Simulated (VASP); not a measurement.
All values below come from PBE GGA, VASP's PBE PAW potentials (set 64) (plane waves; VASP 6.6.1).

VASP input:

POSCAR:
```
RuSi
1
    4.7315313841     0.0000000000     0.0000000000
   -0.0000000000     4.7315313841     0.0000000000
   -0.0000000000     0.0000000000     4.7315313841
Si Ru
4 4
Direct
  0.1623343234   0.3376656766   0.6623343234
  0.6623343234   0.1623343234   0.3376656766
  0.8376656766   0.8376656766   0.8376656766
  0.3376656766   0.6623343234   0.1623343234
  0.8704802812   0.6295197188   0.3704802812
  0.3704802812   0.8704802812   0.6295197188
  0.1295197188   0.1295197188   0.1295197188
  0.6295197188   0.3704802812   0.8704802812
```

### KPOINTS
```
Automatic mesh
0
Gamma
6 6 6
0 0 0
```

**INCAR**
```
! general
SYSTEM   = RuSi
PREC     = Accurate
ENCUT    = 400   ! plane-wave cut-off (eV)
LREAL    = .FALSE.   ! projection in real space or not
LASPH    = .TRUE.   ! aspherical one-centre terms

! electronic loop
EDIFF    = 1E-8   ! SCF stop (eV)
NELM     = 100   ! most electronic steps
ALGO     = Normal
LMAXMIX  = 4   ! l cut-off of mixed one-centre charges

! smearing
ISMEAR   = 0
SIGMA    = 0.01   ! width (eV)

! functional
GGA      = PE   ! PBE

! ions
IBRION   = 8
NSW      = 1   ! most ionic steps

! output
LWAVE    = .FALSE.
LCHARG   = .FALSE.

! other
LEPSILON = .TRUE.
```

POTCAR, in this order: Si Ru_pv (PBE.64 set). Program: vasp_std.

Output

File OSZICAR:
```
...
RMM:  15    -0.137153012317E+02   -0.32740E-05    0.45726E-05 10878   0.849E-04    0.603E-04
RMM:  16    -0.137152981473E+02    0.30844E-05    0.27729E-05 12409   0.520E-04    0.126E-04
RMM:  17    -0.137152985046E+02   -0.35734E-06    0.27836E-05 11194   0.364E-04    0.317E-05
RMM:  18    -0.137152989414E+02   -0.43675E-06    0.18689E-05  6774   0.315E-04    0.708E-06
 Linear response to external field, progress :
  Direction:   2
       N       E                     dE             d eps       ncg     rms          rms(c)
RMM:   1    -0.100730433266E+02   -0.10073E+02   -0.72076E+01 13161   0.119E+01
RMM:   2    -0.143656401005E+02   -0.42926E+01   -0.35574E-01 11339   0.185E+00    0.783E+00
RMM:   3    -0.152976303303E+02   -0.93199E+00   -0.99852E+00 10952   0.130E+01    0.108E+01
RMM:   4    -0.133742432612E+02    0.19234E+01   -0.10863E+00  8919   0.782E+00    0.270E+00
RMM:   5    -0.136789450181E+02   -0.30470E+00   -0.65562E-01 10863   0.337E+00    0.126E+00
RMM:   6    -0.136916226193E+02   -0.12678E-01   -0.73595E-02 10285   0.147E+00    0.417E-01
RMM:   7    -0.137101518377E+02   -0.18529E-01   -0.15752E-02 11792   0.460E-01    0.286E-01
RMM:   8    -0.137132074207E+02   -0.30556E-02   -0.17509E-03 11073   0.209E-01    0.112E-01
RMM:   9    -0.137146872508E+02   -0.14798E-02   -0.77306E-04 12269   0.767E-02    0.425E-02
RMM:  10    -0.137148055190E+02   -0.11827E-03   -0.28180E-05 11640   0.314E-02    0.190E-02
RMM:  11    -0.137146491478E+02    0.15637E-03   -0.51986E-04 11993   0.144E-02    0.555E-03
RMM:  12    -0.137145509441E+02    0.98204E-04   -0.96292E-05 11227   0.596E-03    0.227E-03
RMM:  13    -0.137145813553E+02   -0.30411E-04   -0.15445E-04 12076   0.287E-03    0.168E-03
RMM:  14    -0.137145575845E+02    0.23771E-04   -0.69610E-05 11861   0.151E-03    0.146E-03
RMM:  15    -0.137145689082E+02   -0.11324E-04   -0.87026E-05 10702   0.104E-03    0.709E-04
RMM:  16    -0.137145638269E+02    0.50812E-05   -0.87866E-05 11962   0.563E-04    0.184E-04
RMM:  17    -0.137145636172E+02    0.20971E-06   -0.81352E-05 11739   0.399E-04    0.113E-04
RMM:  18    -0.137145625001E+02    0.11172E-05   -0.77826E-05  8926   0.336E-04    0.137E-05
RMM:  19    -0.137145622511E+02    0.24901E-06   -0.74452E-05  5495   0.314E-04    0.683E-06
 Linear response to external field, progress :
  Direction:   3
       N       E                     dE             d eps       ncg     rms          rms(c)
RMM:   1    -0.100731819057E+02   -0.10073E+02   -0.72077E+01 13161   0.119E+01
RMM:   2    -0.143656617491E+02   -0.42925E+01   -0.35577E-01 11337   0.185E+00    0.783E+00
RMM:   3    -0.153005033790E+02   -0.93484E+00   -0.10010E+01 10950   0.130E+01    0.108E+01
RMM:   4    -0.133740921209E+02    0.19264E+01   -0.10854E+00  8922   0.782E+00    0.270E+00
RMM:   5    -0.136793033290E+02   -0.30521E+00   -0.65972E-01 10863   0.337E+00    0.126E+00
RMM:   6    -0.136916492492E+02   -0.12346E-01   -0.73509E-02 10283   0.147E+00    0.417E-01
RMM:   7    -0.137101581210E+02   -0.18509E-01   -0.15273E-02 11795   0.460E-01    0.286E-01
RMM:   8    -0.137132376595E+02   -0.30795E-02   -0.14904E-03 11072   0.209E-01    0.112E-01
RMM:   9    -0.137147303586E+02   -0.14927E-02   -0.61474E-04 12282   0.767E-02    0.425E-02
RMM:  10    -0.137148430318E+02   -0.11267E-03    0.37142E-04 11637   0.314E-02    0.190E-02
RMM:  11    -0.137146781561E+02    0.16488E-03   -0.21650E-04 12012   0.144E-02    0.555E-03
RMM:  12    -0.137145844537E+02    0.93702E-04    0.17080E-04 11203   0.596E-03    0.227E-03
RMM:  13    -0.137146213329E+02   -0.36879E-04    0.14225E-05 12090   0.287E-03    0.168E-03
RMM:  14    -0.137146017025E+02    0.19630E-04    0.71504E-05 11835   0.152E-03    0.147E-03
RMM:  15    -0.137146110281E+02   -0.93256E-05    0.86911E-05 10691   0.105E-03    0.709E-04
RMM:  16    -0.137146055204E+02    0.55077E-05    0.86703E-05 11945   0.571E-04    0.186E-04
RMM:  17    -0.137146054493E+02    0.71091E-07    0.91602E-05 11752   0.407E-04    0.111E-04
RMM:  18    -0.137146046720E+02    0.77730E-06    0.93533E-05  8744   0.343E-04    0.211E-05
RMM:  19    -0.137146050682E+02   -0.39626E-06    0.90155E-05  5472   0.322E-04    0.663E-06
 Linear response DOF=           2
 Linear response progress:
  Degree of freedom:   1/  2
       N       E                     dE             d eps       ncg     rms          rms(c)
RMM:   1    -0.253295305902E-01   -0.25330E-01    0.37770E-02 21471   0.106E+00
RMM:   2    -0.216221229813E-01    0.37074E-02   -0.42626E-03 14107   0.237E-01    0.139E-01
RMM:   3    -0.216831410705E-01   -0.61018E-04   -0.73600E-04 14069   0.108E-01    0.106E-01
RMM:   4    -0.216511303870E-01    0.32011E-04   -0.28281E-04 13798   0.799E-02    0.597E-02
RMM:   5    -0.217278677759E-01   -0.76737E-04   -0.11070E-04 14343   0.390E-02    0.121E-02
RMM:   6    -0.217204324598E-01    0.74353E-05   -0.15383E-05 15131   0.134E-02    0.498E-03
RMM:   7    -0.217153073197E-01    0.51251E-05   -0.23670E-06 15947   0.520E-03    0.233E-03
RMM:   8    -0.217147395759E-01    0.56774E-06    0.36912E-07 14595   0.215E-03    0.147E-03
RMM:   9    -0.217145625256E-01    0.17705E-06    0.51286E-07 14645   0.116E-03    0.641E-04
RMM:  10    -0.217141872779E-01    0.37525E-06    0.45910E-08 15099   0.501E-04    0.268E-04
RMM:  11    -0.217144218384E-01   -0.23456E-06    0.95675E-09 16169   0.205E-04    0.766E-05
RMM:  12    -0.217145128835E-01   -0.91045E-07   -0.42359E-08 16993   0.876E-05    0.505E-05
RMM:  13    -0.217145364738E-01   -0.23590E-07   -0.23433E-08 14936   0.501E-05    0.216E-05
RMM:  14    -0.217145542728E-01   -0.17799E-07   -0.42260E-08 16650   0.321E-05    0.801E-06
RMM:  15    -0.217145536352E-01    0.63758E-09   -0.37790E-08 16230   0.218E-05    0.320E-06
 Linear response progress:
  Degree of freedom:   2/  2
       N       E                     dE             d eps       ncg     rms          rms(c)
RMM:   1    -0.574397435832E+00   -0.57440E+00    0.39495E+00  9679   0.426E+01
RMM:   2    -0.688436447750E+00   -0.11404E+00   -0.17486E-01 14448   0.238E+00    0.204E-01
RMM:   3    -0.689416422254E+00   -0.97997E-03   -0.36606E-03 15933   0.257E-01    0.120E-01
RMM:   4    -0.689163783414E+00    0.25264E-03   -0.90375E-04 15544   0.149E-01    0.974E-02
RMM:   5    -0.688906754083E+00    0.25703E-03   -0.39035E-04 15027   0.987E-02    0.235E-02
RMM:   6    -0.688816953217E+00    0.89801E-04   -0.96334E-05 18983   0.327E-02    0.146E-02
RMM:   7    -0.688769795168E+00    0.47158E-04   -0.40073E-05 16811   0.953E-03    0.633E-03
RMM:   8    -0.688754984866E+00    0.14810E-04   -0.10733E-05 16227   0.530E-03    0.269E-03
RMM:   9    -0.688753810946E+00    0.11739E-05   -0.72504E-06 16064   0.343E-03    0.172E-03
RMM:  10    -0.688754689762E+00   -0.87882E-06   -0.41335E-06 16704   0.177E-03    0.781E-04
RMM:  11    -0.688756811299E+00   -0.21215E-05   -0.55705E-06 19258   0.776E-04    0.178E-04
RMM:  12    -0.688756744432E+00    0.66867E-07   -0.27041E-06 17415   0.390E-04    0.110E-04
RMM:  13    -0.688756795980E+00   -0.51548E-07   -0.20048E-06 19435   0.228E-04    0.900E-05
RMM:  14    -0.688756942157E+00   -0.14618E-06   -0.78732E-07 17955   0.151E-04    0.295E-05
RMM:  15    -0.688756905446E+00    0.36712E-07   -0.63604E-07 17522   0.116E-04    0.178E-05
RMM:  16    -0.688756925975E+00   -0.20529E-07   -0.29500E-07 19143   0.857E-05    0.493E-06
RMM:  17    -0.688756934384E+00   -0.84093E-08   -0.23948E-07 19828   0.695E-05    0.152E-06
RMM:  18    -0.688756912570E+00    0.21814E-07   -0.36577E-08 17947   0.609E-05    0.281E-06
RMM:  19    -0.688756920749E+00   -0.81793E-08   -0.82310E-08 15265   0.559E-05    0.225E-06
 Linear response finished
```

File OUTCAR:
```
------------------------ aborting loop because EDIFF is reached ----------------------------------------

 HEAD OF MICROSCOPIC STATIC DIELECTRIC TENSOR (INDEPENDENT PARTICLE, excluding Hartree and local field effects)
 ------------------------------------------------------
          50.238409     0.000000     0.000000
          -0.000000    50.238409    -0.000000
           0.000000    -0.000000    50.238409
 ------------------------------------------------------

 MACROSCOPIC STATIC DIELECTRIC TENSOR (including local field effects in DFT)
 ------------------------------------------------------
          46.960895     0.000000     0.000000
           0.000000    46.960895     0.000000
           0.000000    -0.000000    46.960895
 ------------------------------------------------------

 PIEZOELECTRIC TENSOR (including local field effects)  for field in x, y, z        (e  Angst)
          XX          YY          ZZ          XY          YZ          ZX
  --------------------------------------------------------------------------------
  x    -0.00000     0.00000    -0.00000     0.00000     2.31075     0.00000
  y    -0.00000     0.00000     0.00000     0.00000     0.00000     2.31075
  z     0.00000    -0.00000    -0.00000     2.31075     0.00000     0.00000

 PIEZOELECTRIC TENSOR (including local field effects)  for field in x, y, z        (C/m^2)
          XX          YY          ZZ          XY          YZ          ZX
  --------------------------------------------------------------------------------
  x    -0.00000     0.00000    -0.00000     0.00000     0.34951     0.00000
  y    -0.00000     0.00000     0.00000     0.00000     0.00000     0.34951
  z     0.00000    -0.00000    -0.00000     0.34951     0.00000     0.00000

 BORN EFFECTIVE CHARGES (including local field effects) (in |e|, cummulative output)
 ---------------------------------------------------------------------------------
 ion    1
    1     4.32296    -0.36246    -0.23266
    2     0.23266     4.32296    -0.36246
    3     0.36246     0.23266     4.32296
 ion    2
    1     4.32296     0.36246     0.23266
    2    -0.23266     4.32296    -0.36246
    3    -0.36246     0.23266     4.32296
 ion    3
    1     4.32296     0.36246    -0.23266
    2    -0.23266     4.32296     0.36246
    3     0.36246    -0.23266     4.32296
 ion    4
    1     4.32296    -0.36246     0.23266
    2     0.23266     4.32296     0.36246
    3    -0.36246    -0.23266     4.32296
 ion    5
    1    -4.32296    -0.61459     0.29242
    2    -0.29242    -4.32296    -0.61459
    3     0.61459    -0.29242    -4.32296
 ion    6
    1    -4.32296     0.61459    -0.29242
    2     0.29242    -4.32296    -0.61459
    3    -0.61459    -0.29242    -4.32296
 ion    7
    1    -4.32296     0.61459     0.29242
    2     0.29242    -4.32296     0.61459
    3     0.61459     0.29242    -4.32296
 ion    8
    1    -4.32296    -0.61459    -0.29242
    2    -0.29242    -4.32296     0.61459
    3    -0.61459     0.29242    -4.32296

   1 f  =   13.077007 THz    82.165260 2PiTHz  436.202008 cm-1    54.082132 meV
             X         Y         Z           dx          dy          dz
      0.768090  1.597676  3.133856    -0.191571    0.093242   -0.163849
      3.133856  0.768090  1.597676     0.229354    0.139293   -0.216230
      3.963441  3.963441  3.963441     0.400151    0.333569    0.356362
      1.597676  3.133856  0.768090    -0.362368    0.287518    0.303980
      4.118705  2.978592  1.752939     0.098784   -0.082354   -0.073895
      1.752939  4.118705  2.978592    -0.118708   -0.077372   -0.056277
      0.612827  0.612827  0.612827    -0.100231   -0.142714   -0.017618
      2.978592  1.752939  4.118705     0.080307   -0.147696    0.000000

   2 f  =   13.077007 THz    82.165260 2PiTHz  436.202008 cm-1    54.082132 meV
             X         Y         Z           dx          dy          dz
      0.768090  1.597676  3.133856     0.113068   -0.092725    0.013089
      3.133856  0.768090  1.597676    -0.406590   -0.450479    0.420022
      3.963441  3.963441  3.963441    -0.002004    0.009724   -0.088076
      1.597676  3.133856  0.768090    -0.291518    0.367478    0.318857
      4.118705  2.978592  1.752939     0.079924    0.118626   -0.013617
      1.752939  4.118705  2.978592     0.074857    0.079924   -0.150482
      0.612827  0.612827  0.612827     0.118626   -0.074857   -0.024561
      2.978592  1.752939  4.118705     0.036155   -0.036155   -0.161426

   3 f  =   13.077007 THz    82.165260 2PiTHz  436.202008 cm-1    54.082132 meV
             X         Y         Z           dx          dy          dz
      0.768090  1.597676  3.133856     0.417682   -0.454587    0.443761
      3.133856  0.768090  1.597676    -0.077609   -0.040096   -0.027709
      3.963441  3.963441  3.963441     0.252619    0.335527    0.298647
      1.597676  3.133856  0.768090     0.087454   -0.078964   -0.172823
      4.118705  2.978592  1.752939    -0.099560    0.072139   -0.142872
      1.752939  4.118705  2.978592    -0.079769    0.116979    0.015699
      0.612827  0.612827  0.612827    -0.044044   -0.009355   -0.158571
      2.978592  1.752939  4.118705    -0.135285   -0.054196   -0.000000

   4 f  =   11.874305 THz    74.608458 2PiTHz  396.084175 cm-1    49.108157 meV
             X         Y         Z           dx          dy          dz
      0.768090  1.597676  3.133856    -0.287515    0.287515   -0.287515
      3.133856  0.768090  1.597676    -0.287515   -0.287515    0.287515
      3.963441  3.963441  3.963441     0.287515    0.287515    0.287515
      1.597676  3.133856  0.768090     0.287515   -0.287515   -0.287515
      4.118705  2.978592  1.752939     0.025859   -0.025859    0.025859
      1.752939  4.118705  2.978592     0.025859    0.025859   -0.025859
      0.612827  0.612827  0.612827    -0.025859   -0.025859   -0.025859
      2.978592  1.752939  4.118705    -0.025859    0.025859    0.025859

   5 f  =    9.401016 THz    59.068327 2PiTHz  313.584149 cm-1    38.879462 meV
...
```
(Selected blocks of OUTCAR.)

OUTCAR:
```
 val. band max:       11.9944776173   @ k =   0.1667   0.0000   0.0000

 cond. band min:      12.2587058481   @ k =  -0.1667   0.3333   0.0000


 Fermi energy:        12.0730364431

 k-point     1 :       0.0000    0.0000    0.0000
  band No.  band energies     occupation
      1     -30.8941      2.00000
      2     -30.8941      2.00000
      3     -30.8941      2.00000
      4     -30.7263      2.00000
      5     -30.7027      2.00000
      6     -30.7027      2.00000
      7     -30.7027      2.00000
      8     -30.5537      2.00000
      9     -30.5537      2.00000
     10     -30.4947      2.00000
     11     -30.4947      2.00000
     12     -30.4947      2.00000
     13      -0.3474      2.00000
     14       3.7541      2.00000
     15       3.7541      2.00000
     16       3.7541      2.00000
     17       6.7085      2.00000
     18       6.7085      2.00000
     19       6.7085      2.00000
     20       7.5261      2.00000
     21       7.5959      2.00000
     22       7.5959      2.00000
     23       7.5959      2.00000
     24       8.4083      2.00000
     25       8.4083      2.00000
     26       8.4083      2.00000
     27       8.4119      2.00000
     28       8.4119      2.00000
     29       9.6829      2.00000
     30       9.6829      2.00000
     31       9.6829      2.00000
     32      11.5507      2.00000
     33      11.5507      2.00000
     34      11.5507      2.00000
     35      11.7314      2.00000
     36      11.7314      2.00000
     37      13.0354      0.00000
     38      13.0354      0.00000
     39      13.0354      0.00000
     40      15.1237      0.00000
     41      15.1237      0.00000
     42      15.1237      0.00000
     43      16.4445      0.00000

 k-point     2 :       0.1667    0.0000    0.0000
  band No.  band energies     occupation
      1     -30.9139      2.00000
      2     -30.8982      2.00000
      3     -30.8640      2.00000
      4     -30.7358      2.00000
      5     -30.7312      2.00000
...
```

The dielectric response may not be converged in the k-mesh; for small gaps it tends to come out too large.

The compound is RuSi in the B20 structure. It was relaxed first.
